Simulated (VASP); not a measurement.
```
C
1.0
    1.23367    -2.13678     0.00000
    1.23367     2.13678     0.00000
    0.00000     0.00000     7.92714
C
4
Direct
  0.08106   0.08106   0.25000
  0.00000   0.00000   0.75000
  0.33333   0.66667   0.25000
  0.66667   0.33333   0.75000
```

Level of theory: PBE GGA, VASP's PBE PAW potentials (set 64) (plane waves; VASP). Settings: 600 eV cut-off, 10×10×4 Γ-centred mesh, Gaussian smearing of 0.050 eV, potentials C.

Without a dispersion term in the relaxation, distances and binding between the weakly bound layers, chains or molecules are unreliable, and so is what depends on them.

Question: Give the force on each atom (eV/Å).

Answer: 
```json
[
 {"atom": "C1", "Fx": "-10.106", "Fy": "-2.642", "Fz": "0.000"},
 {"atom": "C2", "Fx": "-0.003", "Fy": "-0.003", "Fz": "0.000"},
 {"atom": "C3", "Fx": "10.108", "Fy": "2.644", "Fz": "0.000"},
 {"atom": "C4", "Fx": "0.001", "Fy": "0.000", "Fz": "0.000"}
]
```

Question: Give the stress tensor in GPa (positive for a compressed cell).

Answer: 
```
13.19  10.46   0.00
10.46   8.92   0.00
 0.00   0.00   0.08
```
The pressure is its mean diagonal, 7.39 GPa.

The compound is C in the graphite structure. This cell was strained or had an atom moved on purpose.
